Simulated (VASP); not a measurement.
Calculation: HSE06 screened hybrid, VASP's PBE PAW potentials (set 64) (plane waves; VASP).

Input for VASP

### POSCAR
```
NSi63
1
   10.9370747000     0.0000000000     0.0000000000
    0.0000000000    10.9370747000     0.0000000000
    0.0000000000     0.0000000000    10.9370747000
Si N
63 1
Direct
  0.4999801614   0.9998576496   0.9997657167
  0.6243327221   0.1278611546   0.1279226927
  0.7493934096   0.2503802345   0.0005554206
  0.8717083127   0.3754926987   0.1280368051
  0.7493630052   0.0004517418   0.2504561088
  0.8716111868   0.1280427937   0.3755519014
  0.9999993389   0.0000001108   0.0000074366
  0.1250894199   0.1250060866   0.1251098367
  0.2504219806   0.2503370877   0.9991595581
  0.3749336448   0.3748415680   0.1259590913
  0.4999948552   0.4998611964   0.9998427338
  0.6249163366   0.6247666626   0.1263991814
  0.7495295042   0.7494244183   0.9994663904
  0.8749355426   0.8748868316   0.1250698719
  0.2503618754   0.9989289460   0.2503675427
  0.3748686331   0.1257884193   0.3748129705
  0.5006887892   0.2563433352   0.2564523909
  0.6078152979   0.3912382647   0.3915139912
  0.7429984707   0.4985818957   0.2568247077
  0.8735167611   0.6246717459   0.3749255594
  0.5000165426   0.9998527824   0.4999562575
  0.6250461389   0.1260034555   0.6249996560
  0.7429612141   0.2566641892   0.4989271656
  0.8736219321   0.3748655177   0.6248185343
  0.7496165787   0.9991375454   0.7495317528
  0.8749182577   0.1250007069   0.8749076192
  0.9998482890   0.4999423754   0.9997864293
  0.1278831076   0.6243116577   0.1277523543
  0.2504933776   0.7492705163   0.0003924208
  0.3755140893   0.8716913992   0.1278585445
  0.9991518801   0.2503468464   0.2504431891
  0.1260248580   0.3748114388   0.3749532685
  0.2562467940   0.5006980804   0.2562270878
  0.3910805628   0.6079850348   0.3910752542
  0.4986606338   0.7430631609   0.2566102051
  0.6247901036   0.8733277729   0.3750178697
  0.9997886335   0.9999838432   0.4999071134
  0.1280272182   0.1278257529   0.6243491723
  0.2565370969   0.2562963035   0.5006948927
  0.3916659379   0.3911002649   0.6077868968
  0.6086898898   0.6082368123   0.6083308596
  0.7434617475   0.7432218536   0.5010891689
  0.8720919278   0.8718171773   0.6244665726
  0.2505233875   0.0003806804   0.7493814678
  0.3755736444   0.1279618815   0.8716920484
  0.4989544148   0.2565443282   0.7430154055
  0.6248557900   0.3749138890   0.8735517477
  0.7433994209   0.5009574577   0.7433100404
  0.8719096293   0.6244308508   0.8719183682
  0.0005343046   0.7493163661   0.2503979997
  0.1278709846   0.8717251032   0.3755483022
  0.9999476625   0.4998750698   0.4999763567
  0.1264836979   0.6246950106   0.6249516443
  0.2566167216   0.7430540255   0.4986688651
  0.3751372302   0.8732502382   0.6247758022
  0.0006050863   0.2503323571   0.7493776136
  0.1280932357   0.3754885532   0.8716611795
  0.2569396140   0.4984868442   0.7428988888
  0.3750726804   0.6246803458   0.8732888073
  0.5013488372   0.7431099861   0.7431845161
  0.6245222967   0.8717336059   0.8719177984
  0.9994924163   0.7493752459   0.7495229993
  0.1250632757   0.8748761442   0.8749358904
  0.4997156100   0.4996166873   0.4995570659
```

### INCAR
```
SYSTEM = NSi63
PREC = Normal
ENCUT = 400
EDIFF = 1E-5
NELM = 50
ALGO = Normal
LREAL = Auto
LASPH = .TRUE.
ISMEAR = 0
SIGMA = 0.05
GGA = PE
LWAVE = .FALSE.
LCHARG = .FALSE.
NELMIN = 4
ISYM = 0
NELECT = 258.0
HFSCREEN = 0.2
AEXX = 0.25
LHFCALC = .TRUE.
PRECFOCK = Fast
ISIF = 0
```

KPOINTS:
```
Automatic mesh
0
Gamma
1 1 1
0 0 0
```

POTCAR, in this order: Si N (PBE.64 set). Program: vasp_gam. Read from the step before: WAVECAR.

The resulting files:

**OSZICAR**
```
       N       E                     dE             d eps       ncg     rms          rms(c)
DAV:   1    -0.393397658964E+03   -0.39340E+03   -0.12730E+01   324   0.806E+00    0.190E+01
DAV:   2    -0.393496801272E+03   -0.99142E-01   -0.34646E-01   358   0.126E+00    0.125E+01
DAV:   3    -0.393483005355E+03    0.13796E-01   -0.12759E-02   358   0.221E-01    0.742E+00
DAV:   4    -0.393476299549E+03    0.67058E-02   -0.38843E-03   366   0.128E-01    0.427E+00
DAV:   5    -0.393474192866E+03    0.21067E-02   -0.16153E-03   352   0.739E-02    0.244E+00
DAV:   6    -0.393473365661E+03    0.82720E-03   -0.28749E-04   358   0.417E-02    0.139E+00
DAV:   7    -0.393473134753E+03    0.23091E-03   -0.30645E-04   342   0.320E-02    0.783E-01
DAV:   8    -0.393473053563E+03    0.81189E-04   -0.25148E-05   230   0.138E-02    0.453E-01
DAV:   9    -0.393473030804E+03    0.22759E-04   -0.37032E-05   278   0.120E-02    0.250E-01
DAV:  10    -0.393473027497E+03    0.33078E-05   -0.95593E-06   222   0.621E-03
   1 F= -.39347303E+03 E0= -.39347303E+03  d E =-.194196E-11
```

**OUTCAR**
```
------------------------ aborting loop because EDIFF is reached ----------------------------------------
  volume of cell :     1308.29
      direct lattice vectors                 reciprocal lattice vectors
    10.937074700  0.000000000  0.000000000     0.091432127  0.000000000  0.000000000
     0.000000000 10.937074700  0.000000000     0.000000000  0.091432127  0.000000000
     0.000000000  0.000000000 10.937074700     0.000000000  0.000000000  0.091432127
 POSITION                                       TOTAL-FORCE (eV/Angst)
 -----------------------------------------------------------------------------------
      5.46832     10.93552     10.93451        -0.003523     -0.005301      0.000332
      6.82837      1.39843      1.39910         0.003364     -0.002521     -0.001303
      8.19617      2.73843      0.00607         0.010212     -0.008929     -0.010542
      9.53394      4.10679      1.40035         0.011452     -0.010643     -0.012654
      8.19584      0.00494      2.73926         0.004897     -0.010795     -0.004869
      9.53288      1.40041      4.10744         0.003277     -0.007855     -0.009483
     10.93707      0.00000      0.00008         0.002046     -0.002982      0.000997
      1.36811      1.36720      1.36834        -0.005486     -0.002875     -0.005682
      2.73888      2.73796     10.92788        -0.010427     -0.012292      0.005236
      4.10068      4.09967      1.37762         0.007798      0.012317      0.009793
      5.46848      5.46702     10.93535        -0.000085      0.003231     -0.002543
      6.83476      6.83312      1.38244        -0.014684     -0.007660     -0.007924
      8.19766      8.19651     10.93124         0.005502      0.003544      0.008809
      9.56924      9.56870      1.36790         0.001064      0.004208     -0.000290
      2.73823     10.92536      2.73829        -0.009626      0.011067     -0.012311
      4.09997      1.37576      4.09936         0.012902      0.015331      0.014312
      5.47607      2.80365      2.80484        -0.033123     -0.002634     -0.000135
      6.64772      4.27900      4.28202        -0.021513      0.043173      0.035934
      8.12623      5.45303      2.80891        -0.000025      0.047288     -0.003445
      9.55372      6.83208      4.10059         0.005936     -0.003600      0.017213
      5.46872     10.93546      5.46806         0.000101     -0.019556     -0.004055
      6.83618      1.37811      6.83567        -0.015109      0.008147     -0.014053
      8.12582      2.80716      5.45680         0.008483     -0.006871      0.038407
      9.55487      4.09993      6.83369        -0.003700      0.014998     -0.005759
      8.19861     10.92764      8.19768         0.008395      0.008554      0.009210
      9.56905      1.36714      9.56893         0.002226      0.000769      0.001433
     10.93542      5.46791     10.93474        -0.001078     -0.010850     -0.001560
      1.39867      6.82814      1.39724        -0.002493      0.006604      0.003108
      2.73966      8.19483      0.00429        -0.005284      0.006514     -0.010409
      4.10703      9.53375      1.39840        -0.005253      0.002125     -0.010025
     10.92780      2.73806      2.73912         0.004299     -0.009507     -0.010851
      1.37834      4.09934      4.10089         0.009683      0.014227      0.005812
      2.80259      5.47617      2.80237         0.006116     -0.042993      0.005375
      4.27728      6.64958      4.27722         0.046329     -0.024079      0.042739
      5.45389      8.12694      2.80656         0.047949     -0.004681     -0.000302
      6.83338      9.55165      4.10160        -0.004522      0.008237      0.010407
     10.93476     10.93690      5.46752         0.001684     -0.003065     -0.004316
      1.40024      1.39804      6.82855        -0.002261     -0.002864      0.003262
      2.80577      2.80313      5.47614        -0.001616     -0.002158     -0.034469
      4.28368      4.27749      6.64741         0.028659      0.045692     -0.024141
      6.65729      6.65233      6.65336        -0.044152     -0.031305     -0.031849
      8.13130      8.12867      5.48045        -0.007544     -0.006589     -0.046571
      9.53813      9.53513      6.82984        -0.001757     -0.004425      0.002569
      2.73999      0.00416      8.19604        -0.004099     -0.011017      0.003015
      4.10768      1.39953      9.53376        -0.011085     -0.007061      0.001095
      5.45710      2.80584      8.12641         0.040417     -0.003283      0.006918
      6.83409      4.10046      9.55410        -0.004823      0.012703     -0.007350
      8.13061      5.47901      8.12964        -0.002058     -0.041949     -0.002894
      9.53614      6.82945      9.53624        -0.001793      0.006855     -0.001521
      0.00584      8.19533      2.73862        -0.009814      0.003077     -0.007586
      1.39853      9.53412      4.10740        -0.006934      0.002282     -0.008407
     10.93650      5.46717      5.46828        -0.004042     -0.001802      0.000035
      1.38336      6.83234      6.83514        -0.010039     -0.003240     -0.017015
      2.80664      8.12684      5.45398         0.001696     -0.004377      0.049758
      4.10290      9.55080      6.83322         0.006964      0.015490     -0.008204
      0.00662      2.73790      8.19600        -0.007678     -0.007233      0.008407
      1.40097      4.10675      9.53342        -0.011218     -0.011383      0.009420
      2.81017      5.45199      8.12514        -0.002538      0.047691      0.005426
      4.10220      6.83218      9.55122         0.015499     -0.008430      0.009091
      5.48329      8.12745      8.12826        -0.050963     -0.006169     -0.003214
      6.83045      9.53422      9.53623         0.004709      0.003188      0.005489
     10.93152      8.19597      8.19759         0.010542      0.005338      0.004915
      1.36783      9.56859      9.56924         0.001192      0.002365     -0.000443
      5.46543      5.46435      5.46369         0.006947     -0.002042      0.007658
 -----------------------------------------------------------------------------------
    total drift:                               -0.032481     -0.059081     -0.025641
  FREE ENERGIE OF THE ION-ELECTRON SYSTEM (eV)
  ---------------------------------------------------
  free  energy   TOTEN  =      -393.4730274966 eV

  energy  without entropy=     -393.4730274966  energy(sigma->0) =     -393.47302750

  exchange ACFDT corr.  =         0.00000000  see jH, gK, PRB 81, 115126
```
(Selected blocks of OUTCAR.)

The cell is charged, with a uniform compensating background. The supercell is sampled at Γ alone, which is coarse: total energies, pressure and levels can be off, energies of defects by several tenths of an eV.

The cell is a supercell with a defect, built from Si (diamond): N_Si, charge -1. The cell's shape comes from a PBE relaxation. The run is not spin-polarised, so no state with unpaired spins was tried.
